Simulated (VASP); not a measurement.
OSZICAR of a VASP run on YN (rock salt):

**OSZICAR**
```
       N       E                     dE             d eps       ncg     rms          rms(c)
DAV:   1     0.646075168486E+02    0.64608E+02   -0.95158E+03   840   0.152E+03
DAV:   2    -0.176988383392E+02   -0.82306E+02   -0.73895E+02  1076   0.284E+02
DAV:   3    -0.217881852462E+02   -0.40893E+01   -0.40548E+01  1140   0.567E+01
DAV:   4    -0.219299188216E+02   -0.14173E+00   -0.14160E+00  1072   0.985E+00
DAV:   5    -0.219334426506E+02   -0.35238E-02   -0.35237E-02  1108   0.127E+00    0.307E+01
DAV:   6    -0.184116928116E+02    0.35217E+01   -0.18118E+01  1020   0.320E+01    0.315E+01
DAV:   7    -0.182520785514E+02    0.15961E+00   -0.14182E+00  1052   0.914E+00    0.238E+01
DAV:   8    -0.182443656344E+02    0.77129E-02   -0.29873E-01  1012   0.539E+00    0.912E+00
DAV:   9    -0.182302291257E+02    0.14137E-01   -0.54786E-02  1100   0.202E+00    0.661E-01
DAV:  10    -0.182303738099E+02   -0.14468E-03   -0.76307E-04  1036   0.274E-01    0.608E-01
DAV:  11    -0.182306120223E+02   -0.23821E-03   -0.11523E-03   992   0.369E-01    0.113E-01
DAV:  12    -0.182305882783E+02    0.23744E-04   -0.10959E-04   992   0.102E-01    0.148E-01
DAV:  13    -0.182305870757E+02    0.12026E-05   -0.61558E-06  1084   0.235E-02    0.509E-02
DAV:  14    -0.182305864514E+02    0.62437E-06   -0.76573E-07   528   0.842E-03
   1 F= -.17309955E+02 E0= -.17309954E+02  d E =-.173100E+02
       N       E                     dE             d eps       ncg     rms          rms(c)
DAV:   1    -0.185831203251E+02   -0.35253E+00   -0.95595E+00  1164   0.270E+01    0.745E+00
DAV:   2    -0.182212001204E+02    0.36192E+00   -0.67585E-01  1020   0.783E+00    0.292E+00
DAV:   3    -0.181429758216E+02    0.78224E-01   -0.39091E-01  1304   0.443E+00    0.313E+00
DAV:   4    -0.181454265548E+02   -0.24507E-02   -0.32591E-02  1268   0.143E+00    0.208E+00
DAV:   5    -0.181576285005E+02   -0.12202E-01   -0.15278E-02  1376   0.718E-01    0.224E-01
DAV:   6    -0.181576752710E+02   -0.46770E-04   -0.20400E-03  1224   0.359E-01    0.178E-01
DAV:   7    -0.181580379855E+02   -0.36271E-03   -0.41865E-04  1340   0.172E-01    0.119E-02
DAV:   8    -0.181580375769E+02    0.40860E-06   -0.15448E-05   964   0.315E-02    0.123E-02
DAV:   9    -0.181580398548E+02   -0.22779E-05   -0.18426E-06  1068   0.128E-02    0.215E-03
DAV:  10    -0.181580397231E+02    0.13165E-06   -0.15988E-07   492   0.380E-03
   2 F= -.17299224E+02 E0= -.17299200E+02  d E =0.107308E-01
       N       E                     dE             d eps       ncg     rms          rms(c)
DAV:   1    -0.183519152717E+02   -0.19388E+00   -0.29933E+00  1148   0.150E+01    0.411E+00
DAV:   2    -0.182361749523E+02    0.11574E+00   -0.25042E-01  1052   0.480E+00    0.180E+00
DAV:   3    -0.182113382095E+02    0.24837E-01   -0.16230E-01  1300   0.263E+00    0.187E+00
DAV:   4    -0.182130750118E+02   -0.17368E-02   -0.72690E-03  1132   0.710E-01    0.127E+00
DAV:   5    -0.182176478275E+02   -0.45728E-02   -0.57701E-03  1348   0.487E-01    0.136E-01
DAV:   6    -0.182177716463E+02   -0.12382E-03   -0.65126E-04  1280   0.191E-01    0.111E-01
DAV:   7    -0.182178414759E+02   -0.69830E-04   -0.93715E-05  1072   0.102E-01    0.821E-03
DAV:   8    -0.182178425131E+02   -0.10373E-05   -0.92208E-06  1012   0.218E-02    0.639E-03
DAV:   9    -0.182178421866E+02    0.32655E-06   -0.12285E-06   764   0.107E-02
   3 F= -.17324534E+02 E0= -.17324532E+02  d E =-.145792E-01
```

**Question.** Which electronic solver shows in the log?

**Answer.** It is blocked Davidson (ALGO = Normal, or the opening steps of other solvers). The INCAR had ALGO = Normal.

**Question.** Can the final energy be trusted as converged?

**Answer.** The calculation finished and met its thresholds. It stopped with EDIFF = 1E-6, NELM = 100, NSW = 40 and EDIFFG = -0.02 after 3 ionic steps (PBE GGA, plane waves, VASP's PBE PAW potentials (set 64)). Energy and stress use the plane-wave basis of the starting cell.

The compound is YN in the rock salt structure. This run relaxes it under an external pressure of 5 GPa. Symmetry was kept, so distortions that lower it aren't found.
